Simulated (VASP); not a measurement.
Here is the system:

```
O
1.0
   11.00000     0.00000     0.00000
    0.00000    11.50000     0.00000
    0.00000     0.00000    12.00000
O
2
Cartesian
  5.50000   5.75000   5.39500
  5.50000   5.75000   6.60500
```

All values below come from r2SCAN meta-GGA, VASP's PBE PAW potentials (set 64) (plane waves; VASP 6.6.1). Settings: PREC = Normal, EDIFF = 1E-5, 400 eV cut-off, 1×1×1 Γ-centred mesh, Gaussian smearing of 0.010 eV, potentials O. Starting moments (MAGMOM): 2*1.0000. The cell's moment is fixed (NUPDOWN = 2).

The box is held fixed; only the ions move.

**Question.** The ions are relaxed. Give the cell that the relaxation ends in.

**Answer.** 
```
O
1.0
   11.00000     0.00000     0.00000
    0.00000    11.50000     0.00000
    0.00000     0.00000    12.00000
O
2
Direct
  0.50000   0.50000   0.44900
  0.50000   0.50000   0.55100
``` The cell ends with 2.00 μB, on the sites 0.84 0.84 μB.

**Question.** How much energy does the relaxation gain?

**Answer.** The energy (σ→0) changes by -3.1 meV/atom, in 3 ionic steps.

```json
[
 {"step": "1", "E(σ→0) (eV)": "-11.8777", "max force (eV/Å)": "1.150", "pressure (GPa)": "-0.09", "volume (Å³)": "1518.00"},
 {"step": "2", "E(σ→0) (eV)": "-11.5858", "max force (eV/Å)": "5.447", "pressure (GPa)": "-0.39", "volume (Å³)": "1518.00"},
 {"step": "3", "E(σ→0) (eV)": "-11.8839", "max force (eV/Å)": "0.020", "pressure (GPa)": "-0.14", "volume (Å³)": "1518.00"}
]
```

The cell is an O₂ molecule in a box. The pressure left at the last step is Pulay stress from the finite plane-wave basis: a relaxed isolated molecule has none.
